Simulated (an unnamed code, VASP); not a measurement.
## Cross-check of BHN (BN(111) slab, H on both faces) between VASP and the unnamed code

One calculation is typed for both programs; each brings its own data sets. How far apart do they land? The cell is taken from a series of runs on this material, whose earlier steps may have relaxed, scaled, displaced or heated it; both programs get it as it stands.

Program: the unnamed code. Level of theory: plane waves, with VASP 6.6.1 beside it; LDA. Results are calculated unless marked as measured.

### Step 1. The structure

The cell holds 150 atoms: 50 B, 50 N and 50 H. Its edges and angles: a = 12.784 Å, b = 12.784 Å, c = 16.820 Å, α = 90.0°, β = 90.0°, γ = 60.0°. It derives from BN (zinc-blende). As first built, before any earlier steps moved the atoms or strained the cell (in the runner's words): zinc-blende BN (a = 3.616 A), (111) slab of 4 atomic planes, 5 x 5 surface cells, H on the broken bonds of both faces; displaced by a Gaussian of 0.02 A. Vacuum lies along c.

### Step 2. The unnamed code: single point, LDA

The unnamed code runs on its default PAW (the set named soft_2) files.

A single point takes one fixed geometry, so differences don't come from the geometry; what else differs is listed under the comparison.

The input, input.yaml:

```yaml
crystal:
  lattice:
    - [12.78449, 0.0, 0.0]
    - [6.39225, 11.07169, 0.0]
    - [0.0, 0.0, 16.81962]
  atoms:
    - { symbol: B, position: [0.13319, 0.1337, 0.45037] }
    - { symbol: "N", position: [0.99987, 0.00036, 0.4186] }
    - { symbol: B, position: [0.06654, 0.06702, 0.57156] }
    - { symbol: "N", position: [0.1332, 0.13369, 0.53901] }
    - { symbol: B, position: [0.13319, 0.3337, 0.45039] }
    - { symbol: "N", position: [0.99987, 0.20036, 0.41862] }
    - { symbol: B, position: [0.06652, 0.26703, 0.57158] }
    - { symbol: "N", position: [0.13319, 0.3337, 0.53903] }
    - { symbol: B, position: [0.13319, 0.53369, 0.45037] }
    - { symbol: "N", position: [0.99986, 0.40036, 0.41863] }
    - { symbol: B, position: [0.06652, 0.46704, 0.57158] }
    - { symbol: "N", position: [0.1332, 0.53369, 0.53901] }
    - { symbol: B, position: [0.1332, 0.73369, 0.45035] }
    - { symbol: "N", position: [0.99986, 0.60036, 0.41862] }
    - { symbol: B, position: [0.06653, 0.66704, 0.57156] }
    - { symbol: "N", position: [0.1332, 0.73369, 0.53899] }
    - { symbol: B, position: [0.13321, 0.93369, 0.45035] }
    - { symbol: "N", position: [0.99987, 0.80035, 0.4186] }
    - { symbol: B, position: [0.06654, 0.86702, 0.57155] }
    - { symbol: "N", position: [0.13321, 0.93369, 0.539] }
    - { symbol: B, position: [0.33319, 0.1337, 0.45037] }
    - { symbol: "N", position: [0.19986, 0.00037, 0.41861] }
    - { symbol: B, position: [0.26653, 0.06703, 0.57156] }
    - { symbol: "N", position: [0.3332, 0.1337, 0.53901] }
    - { symbol: B, position: [0.33319, 0.3337, 0.45037] }
    - { symbol: "N", position: [0.19985, 0.20037, 0.41863] }
    - { symbol: B, position: [0.26654, 0.26703, 0.57157] }
    - { symbol: "N", position: [0.3332, 0.3337, 0.53901] }
    - { symbol: B, position: [0.3332, 0.53369, 0.45036] }
    - { symbol: "N", position: [0.19985, 0.40036, 0.41863] }
    - { symbol: B, position: [0.26653, 0.46703, 0.57157] }
    - { symbol: "N", position: [0.3332, 0.53369, 0.539] }
    - { symbol: B, position: [0.3332, 0.73369, 0.45035] }
    - { symbol: "N", position: [0.19987, 0.60035, 0.41861] }
    - { symbol: B, position: [0.26653, 0.66703, 0.57155] }
    - { symbol: "N", position: [0.3332, 0.73369, 0.53899] }
    - { symbol: B, position: [0.3332, 0.9337, 0.45036] }
    - { symbol: "N", position: [0.19987, 0.80036, 0.4186] }
    - { symbol: B, position: [0.26654, 0.86702, 0.57155] }
    - { symbol: "N", position: [0.3332, 0.9337, 0.539] }
    - { symbol: B, position: [0.5332, 0.1337, 0.45036] }
    - { symbol: "N", position: [0.39986, 0.00037, 0.41861] }
    - { symbol: B, position: [0.46654, 0.06703, 0.57156] }
    - { symbol: "N", position: [0.5332, 0.1337, 0.539] }
    - { symbol: B, position: [0.5332, 0.33369, 0.45036] }
    - { symbol: "N", position: [0.39986, 0.20037, 0.41861] }
    - { symbol: B, position: [0.46653, 0.26703, 0.57156] }
    - { symbol: "N", position: [0.5332, 0.33369, 0.539] }
    - { symbol: B, position: [0.5332, 0.53369, 0.45035] }
    - { symbol: "N", position: [0.39986, 0.40036, 0.41861] }
    - { symbol: B, position: [0.46654, 0.46702, 0.57155] }
    - { symbol: "N", position: [0.5332, 0.53369, 0.53899] }
    - { symbol: B, position: [0.5332, 0.7337, 0.45035] }
    - { symbol: "N", position: [0.39987, 0.60035, 0.4186] }
    - { symbol: B, position: [0.46653, 0.66703, 0.57155] }
    - { symbol: "N", position: [0.53319, 0.7337, 0.53899] }
    - { symbol: B, position: [0.53319, 0.9337, 0.45035] }
    - { symbol: "N", position: [0.39986, 0.80036, 0.4186] }
    - { symbol: B, position: [0.46653, 0.86703, 0.57155] }
    - { symbol: "N", position: [0.53319, 0.9337, 0.53899] }
    - { symbol: B, position: [0.7332, 0.13369, 0.45035] }
    - { symbol: "N", position: [0.59986, 0.00037, 0.4186] }
    - { symbol: B, position: [0.66654, 0.06702, 0.57155] }
    - { symbol: "N", position: [0.7332, 0.13369, 0.53899] }
    - { symbol: B, position: [0.7332, 0.33369, 0.45036] }
    - { symbol: "N", position: [0.59987, 0.20036, 0.4186] }
    - { symbol: B, position: [0.66653, 0.26701, 0.57156] }
    - { symbol: "N", position: [0.7332, 0.33369, 0.539] }
    - { symbol: B, position: [0.7332, 0.53369, 0.45037] }
    - { symbol: "N", position: [0.59987, 0.40036, 0.4186] }
    - { symbol: B, position: [0.66653, 0.46703, 0.57156] }
    - { symbol: "N", position: [0.73319, 0.5337, 0.53901] }
    - { symbol: B, position: [0.7332, 0.7337, 0.45036] }
    - { symbol: "N", position: [0.59987, 0.60036, 0.41861] }
    - { symbol: B, position: [0.66652, 0.66704, 0.57156] }
    - { symbol: "N", position: [0.73319, 0.7337, 0.539] }
    - { symbol: B, position: [0.7332, 0.93369, 0.45035] }
    - { symbol: "N", position: [0.59986, 0.80037, 0.4186] }
    - { symbol: B, position: [0.66653, 0.86704, 0.57155] }
    - { symbol: "N", position: [0.7332, 0.9337, 0.53899] }
    - { symbol: B, position: [0.93321, 0.13369, 0.45036] }
    - { symbol: "N", position: [0.79987, 0.00035, 0.41859] }
    - { symbol: B, position: [0.86654, 0.06702, 0.57155] }
    - { symbol: "N", position: [0.9332, 0.13369, 0.539] }
    - { symbol: B, position: [0.9332, 0.3337, 0.45038] }
    - { symbol: "N", position: [0.79987, 0.20036, 0.41861] }
    - { symbol: B, position: [0.86653, 0.26702, 0.57157] }
    - { symbol: "N", position: [0.93319, 0.3337, 0.53902] }
    - { symbol: B, position: [0.93319, 0.5337, 0.45037] }
    - { symbol: "N", position: [0.79987, 0.40036, 0.41862] }
    - { symbol: B, position: [0.86652, 0.46703, 0.57157] }
    - { symbol: "N", position: [0.93319, 0.5337, 0.53901] }
    - { symbol: B, position: [0.9332, 0.73369, 0.45036] }
    - { symbol: "N", position: [0.79986, 0.60036, 0.41861] }
    - { symbol: B, position: [0.86653, 0.66704, 0.57156] }
    - { symbol: "N", position: [0.9332, 0.7337, 0.539] }
    - { symbol: B, position: [0.93321, 0.93369, 0.45035] }
    - { symbol: "N", position: [0.79987, 0.80036, 0.4186] }
    - { symbol: B, position: [0.86653, 0.86703, 0.57155] }
    - { symbol: "N", position: [0.9332, 0.93369, 0.53899] }
    - { symbol: H, position: [0.99988, 0.00037, 0.35705] }
    - { symbol: H, position: [0.06654, 0.067, 0.64327] }
    - { symbol: H, position: [0.99987, 0.20039, 0.35707] }
    - { symbol: H, position: [0.06652, 0.26701, 0.64329] }
    - { symbol: H, position: [0.99986, 0.40036, 0.35708] }
    - { symbol: H, position: [0.06651, 0.46706, 0.64329] }
    - { symbol: H, position: [0.99986, 0.60034, 0.35706] }
    - { symbol: H, position: [0.06654, 0.66706, 0.64327] }
    - { symbol: H, position: [0.99988, 0.80034, 0.35705] }
    - { symbol: H, position: [0.06654, 0.86702, 0.64326] }
    - { symbol: H, position: [0.19985, 0.00039, 0.35706] }
    - { symbol: H, position: [0.26654, 0.06703, 0.64327] }
    - { symbol: H, position: [0.19983, 0.2004, 0.35707] }
    - { symbol: H, position: [0.26656, 0.26702, 0.64328] }
    - { symbol: H, position: [0.19983, 0.40036, 0.35707] }
    - { symbol: H, position: [0.26654, 0.46702, 0.64327] }
    - { symbol: H, position: [0.19986, 0.60034, 0.35706] }
    - { symbol: H, position: [0.26653, 0.66704, 0.64326] }
    - { symbol: H, position: [0.19987, 0.80036, 0.35705] }
    - { symbol: H, position: [0.26655, 0.86702, 0.64326] }
    - { symbol: H, position: [0.39984, 0.0004, 0.35705] }
    - { symbol: H, position: [0.46654, 0.06702, 0.64327] }
    - { symbol: H, position: [0.39983, 0.2004, 0.35706] }
    - { symbol: H, position: [0.46654, 0.26703, 0.64327] }
    - { symbol: H, position: [0.39985, 0.40035, 0.35706] }
    - { symbol: H, position: [0.46656, 0.46702, 0.64326] }
    - { symbol: H, position: [0.39988, 0.60034, 0.35705] }
    - { symbol: H, position: [0.46653, 0.66702, 0.64326] }
    - { symbol: H, position: [0.39986, 0.80038, 0.35705] }
    - { symbol: H, position: [0.46654, 0.86703, 0.64326] }
    - { symbol: H, position: [0.59985, 0.00037, 0.35704] }
    - { symbol: H, position: [0.66655, 0.06702, 0.64326] }
    - { symbol: H, position: [0.59987, 0.20037, 0.35705] }
    - { symbol: H, position: [0.66653, 0.267, 0.64326] }
    - { symbol: H, position: [0.59988, 0.40035, 0.35705] }
    - { symbol: H, position: [0.66651, 0.46703, 0.64327] }
    - { symbol: H, position: [0.59988, 0.60035, 0.35705] }
    - { symbol: H, position: [0.66651, 0.66705, 0.64327] }
    - { symbol: H, position: [0.59986, 0.80037, 0.35705] }
    - { symbol: H, position: [0.66653, 0.86705, 0.64326] }
    - { symbol: H, position: [0.79989, 0.00035, 0.35704] }
    - { symbol: H, position: [0.86653, 0.067, 0.64326] }
    - { symbol: H, position: [0.79989, 0.20036, 0.35705] }
    - { symbol: H, position: [0.86651, 0.26701, 0.64328] }
    - { symbol: H, position: [0.79989, 0.40034, 0.35707] }
    - { symbol: H, position: [0.8665, 0.46705, 0.64328] }
    - { symbol: H, position: [0.79988, 0.60034, 0.35706] }
    - { symbol: H, position: [0.86651, 0.66706, 0.64327] }
    - { symbol: H, position: [0.79987, 0.80034, 0.35705] }
    - { symbol: H, position: [0.86652, 0.86704, 0.64326] }
kpoints:
  mp_grid: { grid: [1, 1, 1] }
hamiltonian:
  xc: lda
scf:
  occupations: { method: fermi_dirac, width: 0.025 }
output:
  forces: true
  populations: true
  dos:
    method: { smearing: { sigma: 0.15 } }
    de: 0.1
    projected:
      site_lists:
        B: [B]
        H: [H]
        "N": ["N"]
        hydrogen: [100, 101, 102, 103, 104, 105, 106, 107, 108, 109, 110, 111, 112, 113, 114, 115, 116, 117, 118, 119, 120, 121, 122, 123, 124, 125, 126, 127, 128, 129, 130, 131, 132, 133, 134, 135, 136, 137, 138, 139, 140, 141, 142, 143, 144, 145, 146, 147, 148, 149]
  eigenvalues: true
  write_density: true
  write_potential: true
  volumetric_format: npy
```

On the command line:

```console
dft run input.yaml --threads 4 --pin off --max-ram 8192MiB --backend cpu --events-out ev --progress --plain --runs-dir out
```

Numbers of over 12 decimals in the logs are rounded to 6 here.

The log of the run:

```text
Engine: dft, aarch64-unknown-linux-gnu
Pseudopotentials: kind: paw
Pseudopotential: B, paw, valence charge 3, recommended cutoff 420 eV (normal), B.paw
Pseudopotential: N, paw, valence charge 5, recommended cutoff 420 eV (normal), N.paw
Pseudopotential: H, paw, valence charge 1, recommended cutoff 420 eV (normal), H.paw
Functional definition: SPW92
  exchange = slater_x
  correlation = pw_c
Crystal: 150 atoms, lattice volume = 2380.748 Å³
Basis set: ecut = 420 eV, 46521 PW (Γ)
Bands: 375, of which v1, the nominal top of the filled ones, is band 225 counted from 1 (224 counted from 0)
Symmetry: 1 space group operations
Space group: P1 (ITA 1), of the structure as read, at distance tolerance 1.3e-4 Å
k-points: 1
Non-local potential: B, projectors of the file, l = 0: 2, l = 1: 2, l = 2: 1
Non-local potential: N, projectors of the file, l = 0: 2, l = 1: 2, l = 2: 1
Non-local potential: H, projectors of the file, l = 0: 2, l = 1: 1
PAW form: soft (Blöchl's): semilocal exchange-correlation on the pseudo side does not see the compensation charge
PAW frozen core: B, regenerated for the run's functional, and the local potential with it (the file was generated under x = pbe(κ = 0.804, μ = 0.219515), c = pbe(β = 0.066725))
PAW frozen core: N, regenerated for the run's functional, and the local potential with it (the file was generated under x = pbe(κ = 0.804, μ = 0.219515), c = pbe(β = 0.066725))
PAW one-centre angular grid: B, 110 points (default); XC on 64 Gauss nodes
PAW one-centre angular grid: N, 110 points (default); XC on 64 Gauss nodes
PAW one-centre angular grid: H, 110 points (default); XC on 64 Gauss nodes
Initial density: superposition of atomic densities (neutral atoms: chi_scale 0, normalization atom), corrected by the library's trained network
Initial wavefunctions: pseudopotential atomic-orbital guess
Functional: x = slater, c = lda
SCF iter   1: F=—  HF=-27085.607969 eV  |F-HF|=—  |Δ(HF+E_count)|=         —  Δρ=6.87e-3  dr2=5.08e0  ethr=1.77e-3  ⟨swp⟩=9.0  Hψ=2282  notcnv=0  defer=90
preconditioner: auto → Resta (q_TF=auto, 2.067 Å⁻¹)  ε∞=2.1  [insulator: Δε(μ)=2.193 eV  Ē_g=15.617 eV  σ=0.025 eV  W_gap=1.00  n_scr=340 (ndim 8)  ℏωp=16.1 eV  f_vac=0.582  D(μ)=0.00/eV (n_scr^D=0)  ε∞_Penn≈2.1  vacuum switching on, ρ_ref=1.8e-2 e/Å³]
SCF iter   2: F=—  HF=-27084.292748 eV  |F-HF|=—  |Δ(HF+E_count)|=    1.32e0  Δρ=4.84e-3  dr2=3.64e-1  ethr=1.13e-3  ⟨swp⟩=3.0  Hψ=614  notcnv=0  defer=136
SCF iter   3: F=—  HF=-27084.205927 eV  |F-HF|=—  |Δ(HF+E_count)|=   8.68e-2  Δρ=2.00e-3  dr2=6.24e-2  ethr=8.08e-5  ⟨swp⟩=3.0  Hψ=451  notcnv=0  defer=143
SCF iter   4: F=—  HF=-27084.196867 eV  |F-HF|=—  |Δ(HF+E_count)|=   9.06e-3  Δρ=5.51e-4  dr2=6.59e-3  ethr=1.39e-5  ⟨swp⟩=2.0  Hψ=460  notcnv=0  defer=143
SCF iter   5: F=—  HF=-27084.195354 eV  |F-HF|=—  |Δ(HF+E_count)|=   1.51e-3  Δρ=1.22e-4  dr2=2.68e-4  ethr=1.46e-6  ⟨swp⟩=2.0  Hψ=456  notcnv=0  defer=143
SCF iter   6: F=—  HF=-27084.195468 eV  |F-HF|=—  |Δ(HF+E_count)|=   1.14e-4  Δρ=3.36e-5  dr2=2.12e-5  ethr=5.95e-8  ⟨swp⟩=3.0  Hψ=458  notcnv=0  defer=143
SCF iter   7: F=—  HF=-27084.194094 eV  |F-HF|=—  |Δ(HF+E_count)|=   1.37e-3  Δρ=1.08e-5  dr2=2.91e-6  ethr=4.71e-9  ⟨swp⟩=2.0  Hψ=600  notcnv=0  defer=143
SCF iter   8: F=—  HF=-27084.194094 eV  |F-HF|=—  |Δ(HF+E_count)|=   8.26e-8  Δρ=3.34e-6  dr2=1.69e-7  ethr=6.46e-10  ⟨swp⟩=2.0  Hψ=455  notcnv=0  defer=143
SCF iter   9: F=-27084.194094 eV  HF=-27084.194094 eV  |F-HF|=5.03e-9  |Δ(HF+E_count)|=   3.73e-8  Δρ=5.32e-7  dr2=3.70e-9  ethr=2.22e-11  ⟨swp⟩=29.0  Hψ=4883  notcnv=0
SCF 1 converged in 9 iterations: F = -27084.194094 eV  dr2 = 3.70e-9
  greatest PAW one-centre occupation: 0.788 electrons in one spin orbital (limit 2), on the N atom at site 9 (counted from 0), in its partial waves of l = 0
[...]
atom 121  H     -0.00009030    -0.00059273     0.00397154
  atom 122  H      0.00049058    -0.00009734    -0.00126821
  atom 123  H      0.00049650    -0.00104862    -0.00192526
  atom 124  H     -0.00014171    -0.00015033    -0.00108065
  atom 125  H      0.00048587     0.00026106    -0.00202402
  atom 126  H     -0.00066238     0.00017131    -0.00091093
  atom 127  H     -0.00060999     0.00022527    -0.00195585
  atom 128  H      0.00022988     0.00033328    -0.00122703
  atom 129  H     -0.00048269    -0.00038885    -0.00198333
  atom 130  H     -0.00016156    -0.00019007    -0.00105021
  atom 131  H      0.00054689     0.00045606     0.00435001
  atom 132  H     -0.00025409    -0.00013866    -0.00114825
  atom 133  H     -0.00062477    -0.00030354    -0.00174817
  atom 134  H      0.00026786     0.00012513     0.00231131
  atom 135  H     -0.00030528    -0.00002896    -0.00191277
  atom 136  H      0.00033462    -0.00001746    -0.00113491
  atom 137  H      0.00045062     0.00003635     0.00389687
  atom 138  H     -0.00003385     0.00005005    -0.00123711
  atom 139  H      0.00025333    -0.00021859    -0.00199697
  atom 140  H     -0.00023044    -0.00004411    -0.00121488
  atom 141  H     -0.00099498     0.00005614    -0.00162067
  atom 142  H      0.00052084     0.00062948    -0.00114985
  atom 143  H     -0.00069458     0.00013575     0.00381478
  atom 144  H      0.00063296     0.00003645    -0.00133387
  atom 145  H      0.00010948     0.00098505    -0.00222051
  atom 146  H      0.00051242    -0.00040139    -0.00102016
  atom 147  H     -0.00060828     0.00042902    -0.00190016
  atom 148  H      0.00040995    -0.00038304    -0.00114867
  atom 149  H      0.00047985     0.00054179    -0.00164203
  atom 150  H      0.00018455    -0.00004218    -0.00117779
  max |Σ_I F_I| component: 7.63e-5 eV/Å
--- Band table (eV) ---
  k-point 0: bands = [... 221 lower, -1.2238, -1.2238, -0.7968, -0.7967, 0.5700, 1.3473, 1.3475, 1.3477, ... 146 higher]
--- Löwdin populations: 150 sites ---
  site symbol       q [e]
     0      B      2.6951
     1      N      5.3499
     2      B      2.9244
     3      N      5.2450
     4      B      2.6950
     5      N      5.3498
     6      B      2.9244
     7      N      5.2450
     8      B      2.6951
     9      N      5.3498
    10      B      2.9244
    11      N      5.2451
    12      B      2.6951
    13      N      5.3498
    14      B      2.9244
    15      N      5.2450
    16      B      2.6951
    17      N      5.3499
    18      B      2.9244
    19      N      5.2450
    20      B      2.6951
    21      N      5.3499
    22      B      2.9244
    23      N      5.2450
[...]
142      H      0.7516
   143      H      0.9262
   144      H      0.7515
   145      H      0.9262
   146      H      0.7515
   147      H      0.9262
   148      H      0.7514
   149      H      0.9262
  spilling = 0.005995 (of n_electrons = 450.000000)
```

Wall time 46 s (4 threads of Arm Neoverse V1, shared host); peak memory 2.5 GiB.

In the SCF lines HF is the Harris–Foulkes energy and dr2 the Hartree energy of the density residual, in eV; the loop may stop once dr2 is under the threshold and the program's other checks hold. Hψ counts applications of the Hamiltonian.

(Continued in part 2 of 2.)

[Lines on the potential files, build, host, timing and source positions are cut from VASP's logs without a mark.]

[Logs are printed without paths, hosts, clocks, repeated set-up lines and the standing remarks that a program may print on its own settings, such as how far it seeks lower states.]

[Hosts, paths, dates, database ids (printed as entryN), source tags and the programs' standing remarks are cut or masked in the printed files.]

[VASP runs that did not converge can be left out without a line of their own.]
